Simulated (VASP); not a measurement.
Given:

```yaml
crystal:
  lattice:
    - [4.13332, 0.00000, 0.00000]
    - [0.00000, 4.13332, 0.00000]
    - [0.00000, 0.00000, 6.50470]
  atoms:
    - { symbol: Ce, position: [0.00000, 0.50000, 0.30185] }
    - { symbol: Ce, position: [0.50000, 0.00000, 0.69815] }
    - { symbol: Mn, position: [0.00000, 0.00000, 0.00000] }
    - { symbol: Mn, position: [0.50000, 0.50000, 0.00000] }
    - { symbol: Ge, position: [0.00000, 0.50000, 0.80143] }
    - { symbol: Ge, position: [0.50000, 0.00000, 0.19857] }
```

Calculation: PBEsol GGA, VASP's PBE PAW potentials (set 64) (plane waves; VASP 6.6.1). Settings: 400 eV cut-off, 8×8×6 Γ-centred mesh, tetrahedra with Blöchl corrections, potentials Ce Mn_pv Ge_d.

The cores are frozen, which limits the accuracy of field gradients. The run starts ferromagnetic on Mn, with small moments (0.8 μB on each Mn, -0.1 μB on each Ce), and has no Hubbard U on the Ce 4f shell.

### Question
Give the principal components of the electric field gradient (V/Å²) and the asymmetry η at each nucleus.

### Answer

```csv
atom,Vxx,Vyy,Vzz,η
Ce1,-11.6,-11.6,23.3,0.00
Ce2,-11.6,-11.6,23.3,0.00
Mn3,5.6,5.6,-11.3,0.00
Mn4,5.6,5.6,-11.3,0.00
Ge5,-6.0,-6.0,12.0,0.00
Ge6,-6.0,-6.0,12.0,0.00
```

The structure comes from a computed database's CeMnGe entry (P4/nmm); how it stands against other phases isn't given here. It was relaxed first, which changed the volume by -7 %. Mn germanides of this structure type usually order antiferromagnetically with large Mn moments, so these gradients belong to the contracted cell and the small-moment ferromagnetic start, and needn't match the real compound's.
